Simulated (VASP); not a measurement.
Calculation: PBE GGA, VASP's PBE PAW potentials (set 64) (plane waves; VASP).

The input files of a VASP run:

File KPOINTS:
```
Automatic mesh
0
Gamma
1 1 1
0 0 0
```

**INCAR**
```
ALGO=Fast
EDIFF=1E-5
EDIFFG=-0.03
ENCUT=400
GGA=PE
IBRION=2
ISIF=2
ISMEAR=0
ISPIN=2
ISYM=0
LASPH=T
LCHARG=F
LORBIT=10
LREAL=Auto
LWAVE=T
MAGMOM=72*0.0139
NELECT=285.0
NELM=100
NELMIN=4
NSW=60
NUPDOWN=1
PREC=Normal
SIGMA=0.05
SYSTEM=AlC36Si35
```

File POSCAR:
```
AlC36Si35
1.0
  4.6409808259  -8.0384148410   0.0000000000
  4.6409808259   8.0384148410   0.0000000000
  0.0000000000   0.0000000000  10.1276834097
Si C Al
35 36 1
Cartesian
  0.0000000000   0.0000000000   0.0000000000
  9.2457341555  -0.0414460669   5.0927663687
  1.5295326918  -0.8890406430   7.5714966278
  1.5515587868   0.8831726002   2.5553563118
  1.5469920616   2.6794689342   0.0000000000
  1.5401558969   2.6658277442   5.0288910694
  3.0986807959   1.7806214251   7.5509981966
  3.0939887643   3.5726332840   2.5337438354
  3.0939887643   5.3589459068   0.0000000000
  3.0939887643   5.3589459068   5.0638417048
  4.6409808259   4.4657895954   7.5975855403
  4.6409808259   6.2521022182   2.5337438354
  1.5469920616  -2.6794689342   0.0000000000
  6.1599460043   5.3604490904   5.0664647749
  3.0939887643  -3.5726332840   7.5975855403
  3.1390851749  -1.7575350977   2.5318904694
  3.0939841233   0.0000000000   0.0000000000
  4.6221477257  -0.8659302003   7.5688330471
  4.6197204927   0.8704075974   2.5084853930
  4.6409808259   2.6794769726   0.0000000000
  4.6268443983   2.7217268810   5.0164238911
  6.1879775285   1.7863126228   7.5975855403
  6.1879728875   3.5726332840   2.5337438354
  3.0939887643  -5.3589459068   0.0000000000
  3.0939887643  -5.3589459068   5.0638417048
  4.6409808259  -6.2521022182   7.5975855403
  4.6409808259  -4.4657895954   2.5337438354
  4.6409808259  -2.6794769726   0.0000000000
  4.6835107742  -2.6312786372   5.0475057515
  6.1879728875  -3.5726332840   7.5975855403
  6.1879775285  -1.7863126228   2.5337438354
  6.1879775285  -0.0000000000   0.0000000000
  6.2148163206   0.0428527895   5.0871657597
  7.7349695902  -0.8931563114   7.5975855403
  7.7349695902   0.8931563114   2.5337438354
  0.0000000000   0.0000000000   8.2252993580
  0.0000000000   0.0000000000   3.1614576532
  1.5025314653  -0.8683497632   5.7000323936
  1.5469920616   0.8931563114   0.6409810830
  1.5469920616   2.6794689342   8.2252993580
  1.5469920616   2.6794689342   3.1614576532
  3.1170312341   1.7674545016   5.7444625407
  3.0939887643   3.5726332840   0.6409810830
  3.0939887643   5.3589459068   8.2252993580
  3.0939887643   5.3589459068   3.1614576532
  4.6409808259   4.4657895954   5.7048227878
  4.6409808259   6.2521022182   0.6409810830
  1.5469920616  -2.6794689342   8.2252993580
  1.5469920616  -2.6794689342   3.1614576532
  3.0939887643  -3.5726332840   5.7048227878
  3.0939841233  -1.7863126228   0.6409810830
  3.0452213377   0.0109563594   8.2616374861
  3.0697953312   0.0368480936   3.1540745720
  4.6068696168  -0.9376971680   5.6970751100
  4.6409808259   0.8931643498   0.6409810830
  4.6409808259   2.6794769726   8.2252993580
  4.6409808259   2.6794769726   3.1614576532
  6.1879775285   1.7863126228   5.7048227878
  6.1879728875   3.5726332840   0.6409810830
  3.0939887643  -5.3589459068   8.2252993580
  3.0939887643  -5.3589459068   3.1614576532
  4.6409808259  -6.2521022182   5.7048227878
  4.6409808259  -4.4657895954   0.6409810830
  4.6409808259  -2.6794769726   8.2252993580
  4.6409808259  -2.6794769726   3.1614576532
  6.1879728875  -3.5726332840   5.7048227878
  6.1879775285  -1.7863126228   0.6409810830
  6.1879775285  -0.0000000000   8.2252993580
  6.1879775285  -0.0000000000   3.1614576532
  7.7349695902  -0.8931563114   5.7048227878
  7.7349695902   0.8931563114   0.6409810830
  3.1380363133   0.0061895794   5.1030864781
```

POTCAR, in this order: Si C Al (PBE.64 set). Program: vasp_gam.

Output of the run:

### OSZICAR
```
...
RMM:   7    -0.546869734708E+03   -0.13778E+01   -0.84389E+01   720   0.161E+01    0.114E+01
RMM:   8    -0.545782482045E+03    0.10873E+01   -0.66505E+00   720   0.548E+00    0.557E+00
RMM:   9    -0.545939370273E+03   -0.15689E+00   -0.31956E+00   720   0.340E+00    0.262E+00
RMM:  10    -0.545674448613E+03    0.26492E+00   -0.54153E-01   720   0.149E+00    0.824E-01
RMM:  11    -0.545680791306E+03   -0.63427E-02   -0.35288E-01   720   0.952E-01    0.502E-01
RMM:  12    -0.545680203327E+03    0.58798E-03   -0.28897E-02   724   0.403E-01    0.306E-01
RMM:  13    -0.545680498910E+03   -0.29558E-03   -0.13638E-02   726   0.215E-01    0.841E-02
RMM:  14    -0.545680398488E+03    0.10042E-03   -0.19224E-03   753   0.789E-02    0.306E-02
RMM:  15    -0.545680404204E+03   -0.57157E-05   -0.29370E-04   737   0.302E-02    0.213E-02
RMM:  16    -0.545680412537E+03   -0.83330E-05   -0.41941E-05   529   0.121E-02
   1 F= -.54568041E+03 E0= -.54566048E+03  d E =-.545680E+03  mag=     1.0000
       N       E                     dE             d eps       ncg     rms          rms(c)
DAV:   1    -0.546483162462E+03   -0.80276E+00   -0.19855E+02   784   0.327E+01    0.479E+00
RMM:   2    -0.546518257309E+03   -0.35095E-01   -0.45091E+00   720   0.482E+00    0.237E+00
RMM:   3    -0.546406645509E+03    0.11161E+00   -0.63533E-01   722   0.179E+00    0.151E+00
RMM:   4    -0.546371631771E+03    0.35014E-01   -0.19793E-01   720   0.852E-01    0.848E-01
RMM:   5    -0.546369740251E+03    0.18915E-02   -0.52372E-02   733   0.447E-01    0.364E-01
RMM:   6    -0.546370646533E+03   -0.90628E-03   -0.11647E-02   753   0.215E-01    0.160E-01
RMM:   7    -0.546370814887E+03   -0.16835E-03   -0.21975E-03   744   0.976E-02    0.560E-02
RMM:   8    -0.546370864711E+03   -0.49825E-04   -0.49187E-04   786   0.457E-02    0.291E-02
RMM:   9    -0.546370869750E+03   -0.50386E-05   -0.88363E-05   677   0.203E-02
   2 F= -.54637087E+03 E0= -.54634370E+03  d E =-.690457E+00  mag=     1.0000
       N       E                     dE             d eps       ncg     rms          rms(c)
DAV:   1    -0.546569048240E+03   -0.19818E+00   -0.20706E+01   816   0.106E+01    0.135E+00
RMM:   2    -0.546560519850E+03    0.85284E-02   -0.39955E-01   720   0.142E+00    0.671E-01
RMM:   3    -0.546553980562E+03    0.65393E-02   -0.65212E-02   720   0.557E-01    0.422E-01
RMM:   4    -0.546551354368E+03    0.26262E-02   -0.22365E-02   720   0.278E-01    0.197E-01
RMM:   5    -0.546551450657E+03   -0.96289E-04   -0.35131E-03   747   0.123E-01    0.103E-01
RMM:   6    -0.546551495563E+03   -0.44906E-04   -0.87198E-04   734   0.613E-02    0.283E-02
RMM:   7    -0.546551511726E+03   -0.16164E-04   -0.16968E-04   764   0.269E-02    0.157E-02
RMM:   8    -0.546551513508E+03   -0.17813E-05   -0.33353E-05   501   0.123E-02
   3 F= -.54655151E+03 E0= -.54652608E+03  d E =-.871101E+00  mag=     1.0000
       N       E                     dE             d eps       ncg     rms          rms(c)
DAV:   1    -0.546628271454E+03   -0.76760E-01   -0.11603E+01   784   0.830E+00    0.934E-01
RMM:   2    -0.546631107382E+03   -0.28359E-02   -0.22962E-01   720   0.112E+00    0.487E-01
RMM:   3    -0.546628687653E+03    0.24197E-02   -0.38804E-02   722   0.434E-01    0.302E-01
RMM:   4    -0.546627597075E+03    0.10906E-02   -0.12779E-02   721   0.214E-01    0.130E-01
RMM:   5    -0.546627696089E+03   -0.99014E-04   -0.24423E-03   762   0.995E-02    0.687E-02
RMM:   6    -0.546627710574E+03   -0.14485E-04   -0.40971E-04   729   0.458E-02    0.226E-02
RMM:   7    -0.546627721182E+03   -0.10608E-04   -0.10235E-04   743   0.210E-02    0.112E-02
RMM:   8    -0.546627722675E+03   -0.14926E-05   -0.16520E-05   438   0.929E-03
   4 F= -.54662772E+03 E0= -.54660077E+03  d E =-.762092E-01  mag=     1.0000
       N       E                     dE             d eps       ncg     rms          rms(c)
DAV:   1    -0.546629144412E+03   -0.14232E-02   -0.16647E-01   816   0.993E-01    0.113E-01
RMM:   2    -0.546629185711E+03   -0.41299E-04   -0.33189E-03   720   0.135E-01    0.575E-02
RMM:   3    -0.546629151678E+03    0.34033E-04   -0.56627E-04   722   0.522E-02    0.353E-02
RMM:   4    -0.546629138541E+03    0.13137E-04   -0.17983E-04   723   0.253E-02    0.158E-02
RMM:   5    -0.546629139538E+03   -0.99623E-06   -0.32804E-05   484   0.117E-02
   5 F= -.54662914E+03 E0= -.54660234E+03  d E =-.776260E-01  mag=     1.0000
       N       E                     dE             d eps       ncg     rms          rms(c)
DAV:   1    -0.546647426108E+03   -0.18288E-01   -0.28632E+00   784   0.419E+00    0.454E-01
RMM:   2    -0.546647566704E+03   -0.14060E-03   -0.47461E-02   720   0.510E-01    0.239E-01
RMM:   3    -0.546646961473E+03    0.60523E-03   -0.81707E-03   726   0.198E-01    0.145E-01
RMM:   4    -0.546646563595E+03    0.39788E-03   -0.25387E-03   722   0.965E-02    0.587E-02
RMM:   5    -0.546646585484E+03   -0.21889E-04   -0.56729E-04   764   0.455E-02    0.278E-02
RMM:   6    -0.546646590126E+03   -0.46426E-05   -0.84818E-05   724   0.203E-02
   6 F= -.54664659E+03 E0= -.54662014E+03  d E =-.174506E-01  mag=     1.0000
       N       E                     dE             d eps       ncg     rms          rms(c)
DAV:   1    -0.546646624107E+03   -0.38623E-04   -0.51443E-03   864   0.177E-01    0.204E-02
RMM:   2    -0.546646626341E+03   -0.22346E-05   -0.96727E-05   719   0.229E-02    0.105E-02
RMM:   3    -0.546646626149E+03    0.19203E-06   -0.18603E-05   442   0.922E-03    0.661E-03
RMM:   4    -0.546646625787E+03    0.36246E-06   -0.48833E-06   419   0.419E-03
   7 F= -.54664663E+03 E0= -.54662020E+03  d E =-.174862E-01  mag=     1.0000
       N       E                     dE             d eps       ncg     rms          rms(c)
DAV:   1    -0.546651556694E+03   -0.49305E-02   -0.52230E-01   744   0.183E+00    0.220E-01
RMM:   2    -0.546651677558E+03   -0.12086E-03   -0.89067E-03   720   0.220E-01    0.114E-01
RMM:   3    -0.546651554288E+03    0.12327E-03   -0.17310E-03   743   0.872E-02    0.718E-02
RMM:   4    -0.546651481214E+03    0.73075E-04   -0.44501E-04   723   0.419E-02    0.317E-02
RMM:   5    -0.546651486463E+03   -0.52497E-05   -0.13145E-04   744   0.223E-02    0.133E-02
RMM:   6    -0.546651487556E+03   -0.10924E-05   -0.19007E-05   444   0.972E-03
   8 F= -.54665149E+03 E0= -.54662606E+03  d E =-.486177E-02  mag=     1.0000
       N       E                     dE             d eps       ncg     rms          rms(c)
DAV:   1    -0.546651678525E+03   -0.19206E-03   -0.29495E-02   800   0.435E-01    0.524E-02
RMM:   2    -0.546651687953E+03   -0.94282E-05   -0.51699E-04   720   0.530E-02    0.271E-02
RMM:   3    -0.546651682049E+03    0.59036E-05   -0.10244E-04   745   0.210E-02    0.172E-02
RMM:   4    -0.546651678175E+03    0.38744E-05   -0.25258E-05   457   0.100E-02
   9 F= -.54665168E+03 E0= -.54662649E+03  d E =-.505239E-02  mag=     1.0000
       N       E                     dE             d eps       ncg     rms          rms(c)
DAV:   1    -0.546652987881E+03   -0.13058E-02   -0.19242E-01   736   0.111E+00    0.128E-01
RMM:   2    -0.546653015047E+03   -0.27166E-04   -0.32993E-03   720   0.135E-01    0.626E-02
RMM:   3    -0.546652989539E+03    0.25507E-04   -0.65606E-04   733   0.538E-02    0.429E-02
RMM:   4    -0.546652967980E+03    0.21559E-04   -0.18301E-04   729   0.257E-02    0.188E-02
RMM:   5    -0.546652970109E+03   -0.21289E-05   -0.44684E-05   523   0.130E-02
  10 F= -.54665297E+03 E0= -.54662882E+03  d E =-.129193E-02  mag=     1.0000
       N       E                     dE             d eps       ncg     rms          rms(c)
DAV:   1    -0.546652971201E+03   -0.32205E-05   -0.69227E-05   752   0.210E-02    0.391E-03
RMM:   2    -0.546652971126E+03    0.75161E-07   -0.14808E-06   406   0.307E-03    0.216E-03
RMM:   3    -0.546652971079E+03    0.47079E-07   -0.47933E-08   147   0.121E-03    0.134E-03
RMM:   4    -0.546652971057E+03    0.21668E-07   -0.97009E-08   126   0.134E-03
  11 F= -.54665297E+03 E0= -.54662881E+03  d E =-.129288E-02  mag=     1.0000
```

**OUTCAR**
```
------------------------ aborting loop because EDIFF is reached ----------------------------------------
  FORCE on cell =-STRESS in cart. coord.  units (eV):
  Direction    XX          YY          ZZ          XY          YZ          ZX
  --------------------------------------------------------------------------------------
  Total      -17.2476419    -17.1259924    -26.4995355     -0.1095006     -0.0272961      0.0186658
  in kB      -36.5695829    -36.3116537    -56.1860552     -0.2321703     -0.0578749      0.0395765
  external PRESSURE =     -43.0224306 kB  Pullay stress =       0.0000000 kB
  volume of cell :      755.65
      direct lattice vectors                 reciprocal lattice vectors
     4.640980826 -8.038414841  0.000000000     0.107735847 -0.062201318  0.000000000
     4.640980826  8.038414841  0.000000000     0.107735847  0.062201318  0.000000000
     0.000000000  0.000000000 10.127683410     0.000000000  0.000000000  0.098739263
  FREE ENERGIE OF THE ION-ELECTRON SYSTEM (eV)
  ---------------------------------------------------
  free  energy   TOTEN  =      -546.6529710570 eV

  energy  without entropy=     -546.6046415354  energy(sigma->0) =     -546.62880630

 total charge

# of ion       s       p       d       tot
------------------------------------------
    1        0.693   0.966   0.000   1.659
    2        0.695   0.967   0.000   1.662
    3        0.696   0.964   0.000   1.660
    4        0.695   0.961   0.000   1.655
    5        0.693   0.966   0.000   1.659
    6        0.695   0.967   0.000   1.662
    7        0.696   0.964   0.000   1.660
    8        0.695   0.959   0.000   1.654
    9        0.692   0.962   0.000   1.654
   10        0.694   0.962   0.000   1.656
   11        0.696   0.960   0.000   1.656
   12        0.695   0.959   0.000   1.654
   13        0.693   0.967   0.000   1.660
   14        0.695   0.967   0.000   1.662
   15        0.695   0.960   0.000   1.655
   16        0.695   0.961   0.000   1.655
   17        0.692   0.955   0.000   1.648
   18        0.696   0.964   0.000   1.660
   19        0.695   0.961   0.000   1.655
   20        0.693   0.967   0.000   1.660
   21        0.695   0.967   0.000   1.662
   22        0.695   0.959   0.000   1.655
   23        0.696   0.959   0.000   1.655
   24        0.693   0.964   0.000   1.657
   25        0.693   0.962   0.000   1.655
   26        0.695   0.960   0.000   1.655
   27        0.696   0.959   0.000   1.655
   28        0.693   0.966   0.000   1.659
   29        0.695   0.967   0.000   1.662
   30        0.696   0.960   0.000   1.656
   31        0.695   0.959   0.000   1.654
   32        0.693   0.966   0.000   1.659
   33        0.695   0.967   0.000   1.662
   34        0.696   0.960   0.000   1.656
   35        0.696   0.959   0.000   1.654
   36        0.828   1.711   0.000   2.539
   37        0.826   1.709   0.000   2.536
   38        0.841   1.698   0.000   2.538
   39        0.830   1.710   0.000   2.540
   40        0.828   1.711   0.000   2.539
   41        0.826   1.710   0.000   2.536
   42        0.840   1.698   0.000   2.538
   43        0.827   1.709   0.000   2.537
   44        0.826   1.713   0.000   2.539
   45        0.826   1.714   0.000   2.541
   46        0.835   1.691   0.000   2.525
   47        0.827   1.709   0.000   2.537
   48        0.828   1.711   0.000   2.539
   49        0.826   1.709   0.000   2.535
   50        0.829   1.701   0.000   2.531
   51        0.830   1.711   0.000   2.540
   52        0.828   1.685   0.000   2.513
   53        0.832   1.722   0.000   2.554
   54        0.841   1.698   0.000   2.538
   55        0.830   1.710   0.000   2.540
   56        0.828   1.711   0.000   2.539
   57        0.826   1.709   0.000   2.536
   58        0.829   1.702   0.000   2.531
   59        0.829   1.710   0.000   2.538
   60        0.827   1.712   0.000   2.539
   61        0.826   1.715   0.000   2.541
   62        0.829   1.701   0.000   2.531
   63        0.829   1.710   0.000   2.539
   64        0.828   1.711   0.000   2.539
   65        0.826   1.709   0.000   2.536
   66        0.835   1.691   0.000   2.525
   67        0.827   1.710   0.000   2.537
   68        0.828   1.711   0.000   2.539
   69        0.826   1.709   0.000   2.536
   70        0.835   1.691   0.000   2.526
   71        0.829   1.710   0.000   2.538
   72        0.386   0.450   0.000   0.836
--------------------------------------------------
tot         54.562  95.584   0.000 150.147

 magnetization (x)

# of ion       s       p       d       tot
------------------------------------------
    1       -0.000  -0.000   0.000  -0.001
    2       -0.001   0.001   0.000   0.000
    3       -0.001  -0.001   0.000  -0.002
    4       -0.000   0.001   0.000   0.001
    5       -0.000  -0.000   0.000  -0.001
    6       -0.001   0.001   0.000   0.000
    7       -0.001  -0.001   0.000  -0.002
    8       -0.000  -0.000   0.000  -0.000
    9       -0.000  -0.000   0.000  -0.001
...
```
(Selected blocks of OUTCAR.)

**CONTCAR**
```
AlC36Si35
   1.00000000000000
     4.6409808258999998   -8.0384148409999998    0.0000000000000000
     4.6409808258999998    8.0384148409999998    0.0000000000000000
     0.0000000000000000    0.0000000000000000   10.1276834096999995
  Si              C               Al
    35    36     1
Direct
     0.9993542416335184    0.9994660832173924    0.0004420636065961
     0.9994127790000972    0.9998499983707799    0.4993692773681698
     0.2203184298629135    0.1082153231341960    0.7507305014680804
     0.1117870512088689    0.2225460646512604    0.2490002771996990
     0.9994641572199705    0.3331120821553051    0.0004029736850520
     0.9997151792486092    0.3330864225003595    0.4993110679065583
     0.2206423937894706    0.4455931807341972    0.7506328040512847
     0.1109615720296679    0.5555144542025793    0.2502673623952252
     0.9999534356199414    0.6666342444304377    0.0002078103349481
     0.9998564074657514    0.6666969743081737    0.4991946113699798
     0.2217631569298183    0.7776290306447292    0.7504812059130896
     0.1109876863792743    0.8888892550081626    0.2503297680182331
     0.3333766696130402    0.9998095851356722    0.0003291503436436
     0.3334207030212093    0.0003165041459806    0.4992985684293609
     0.5552875179616902    0.1110567428700404    0.7508749622681377
     0.4438914014519529    0.2229673051706402    0.2489143413592153
     0.3330106190295522    0.3331513005496198    0.0000186787049768
     0.5575996563589168    0.4454330356003894    0.7507090535678680
     0.4436333797491210    0.5546040985450973    0.2489669344931108
     0.3332819832083403    0.6669967682752188    0.0003050671193270
     0.3334696236534952    0.6669769491181590    0.4992616612417996
     0.5552102234730331    0.7777591569745365    0.7508063801559414
     0.4446324341659867    0.8892256588901368    0.2501931032261823
     0.6665617606843771    0.0000497284692923    0.0001002666969912
     0.6664502997629632    0.0001064201607002    0.4997393261822429
     0.8884148514250046    0.1107555721999044    0.7508839883248661
     0.7775419976935917    0.2220994460696747    0.2502720152560669
     0.6668475468432571    0.3333567286103722    0.0004034317033357
     0.6664308344568423    0.3332443601029171    0.4993047428332384
     0.8887244914382902    0.4444608792609581    0.7505603651782280
     0.7776824328591184    0.5557227081933341    0.2502562782512395
     0.6666353636790997    0.6668428234103800    0.0003737615732137
     0.6661417561098019    0.6666737162756028    0.4993522017293876
     0.8883854734278006    0.7772437048515394    0.7505720315290669
     0.7772822563854104    0.8890159626414675    0.2503438834488245
     0.9984011636527663    0.9990384749479828    0.8140014606471712
     0.9997181038060030    0.9998962686400112    0.3127202969011568
     0.2156676313452989    0.0987301415234832    0.5662268743206048
     0.1096724958441016    0.2213862222250497    0.0608051256252250
     0.9986788568790810    0.3325763920945975    0.8139025732019761
     0.9999078242412623    0.3331928893846651    0.3126200740976094
     0.2159359811234706    0.4506058603070572    0.5661290813242239
     0.1110182890544219    0.5554628459510826    0.0617889415459341
     0.9997423119249602    0.6664837344447111    0.8127854980872603
     0.9998924193695088    0.6666767109748953    0.3125977908674045
     0.2221092755733547    0.7779599514210397    0.5620200617463850
     0.1111174165965640    0.8888777356497627    0.0618591607624142
     0.3335262934211072    0.9994334098338274    0.8138721817072234
     0.3333496805756739    0.0003559802822074    0.3126021469456772
     0.5553704117689227    0.1113323641647971    0.5621931660694045
     0.4448711426149076    0.2217113525064830    0.0607113017064975
     0.3327792286722361    0.3330022433878057    0.8123285032572110
     0.3330646302473490    0.3333128871153671    0.3047516698254204
     0.5673042076406852    0.4504123776731505    0.5662485938866086
     0.4446644281810999    0.5564985629105824    0.0607474193048644
     0.3334459125648043    0.6675521114306695    0.8138791640059845
     0.3332843474033822    0.6668129946896111    0.3125350050713037
     0.5552815287897008    0.7778992236400106    0.5621611130501812
     0.4447121221178727    0.8891077285873181    0.0621899524350219
     0.6663030815584474    0.9999554055646835    0.8131730278796794
     0.6664513699891480    0.0001478201595971    0.3131251400283889
     0.8886207454804593    0.1109836515296165    0.5622429590760876
     0.7774142403191155    0.2218639965512068    0.0622544630529487
     0.6669242391724913    0.3327956138118683    0.8139521728344239
     0.6664710898547803    0.3334607293790962    0.3126463477069875
     0.8886735941370872    0.4443688794352372    0.5621001722813438
     0.7777407715121781    0.5556937473367408    0.0618142486851617
     0.6666012120459723    0.6673843009401808    0.8139328485565992
     0.6661663300327184    0.6665405964422262    0.3126680651747414
     0.8883899655422909    0.7774386868957016    0.5621119444124422
     0.7772327947814152    0.8888888989545612    0.0623315488305156
     0.3329510953255361    0.3331759403338870    0.4996239881547444
```

At this cut-off the stress carries a Pulay error, which pulls relaxed volumes low. The cell is charged, with a uniform compensating background. The supercell is sampled at Γ alone, which is coarse: total energies, pressure and levels can be off, energies of defects by several tenths of an eV.

The cell is a supercell with a defect, built from SiC (4h): Al_Si, charge +2.
